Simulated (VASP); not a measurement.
VASP runs on Ir (fcc) share one base input (PBE GGA, plane waves, VASP's PBE PAW potentials (set 64)) and change the settings named in each case.

**INCAR**
```
ALGO = Normal
EDIFF = 1E-6
ENCUT = 400
GGA = PE
ISIF = 2
ISMEAR = 1
LASPH = .TRUE.
LCHARG = .FALSE.
LMAXMIX = 6
LREAL = .FALSE.
LWAVE = .FALSE.
NELM = 100
PREC = Accurate
SIGMA = 0.1
SYSTEM = Ir
```

**POSCAR**
```
Ir
1.0
  0.0000000000   1.9482140000   1.8797850000
  1.9601750000   0.0000000000   1.8797850000
  1.9601750000   1.9482140000   0.0000000000
Ir
1
Direct
  0.0000000000   0.0000000000   0.0000000000
```

### KPOINTS
```
Automatic mesh
0
Gamma
15 15 15
```

POTCAR, in this order: Ir (PBE.64 set). Program: vasp_std.

```tsv
change	E(σ→0) (eV/atom)	pressure (GPa)	−TS (eV)
base run	-8.8361	4.25	-0.0002
GGA = PS	-9.8021	-6.89	-0.0002
GGA = RP	-8.1699	8.30	-0.0002
GGA removed, LMIXTAU = .TRUE., METAGGA = R2SCAN	-52.3547	-1.35	-0.0004
GGA removed, LMIXTAU = .TRUE., METAGGA = SCAN	-71.2246	-18.90	-0.0002
GGA = RE	-8.3011	…	-0.0002
AGGAC = 0.0, GGA = BO, LUSE_VDW = .TRUE., PARAM1 = 0.1833333333, PARAM2 = 0.22	-6.1580	7.95	-0.0002
```

Q: Complete the blanks.

A: 
- GGA = RE, pressure (GPa): 7.14

Energies of different potentials or functionals have different zeros. Unless said otherwise, spin-orbit coupling is left out, though it shifts the bands of the heavy elements here.

Left out are runs that ran out of time, are held back, or changed the cell or the kind of run, fixed moments of cells without a moment, rows past the twelfth, gaps on odd meshes, pressures of charged cells and columns that move by less than the noise.

The compound is Ir in the fcc structure. The cell was not relaxed at this level, it is distorted from the ideal structure.
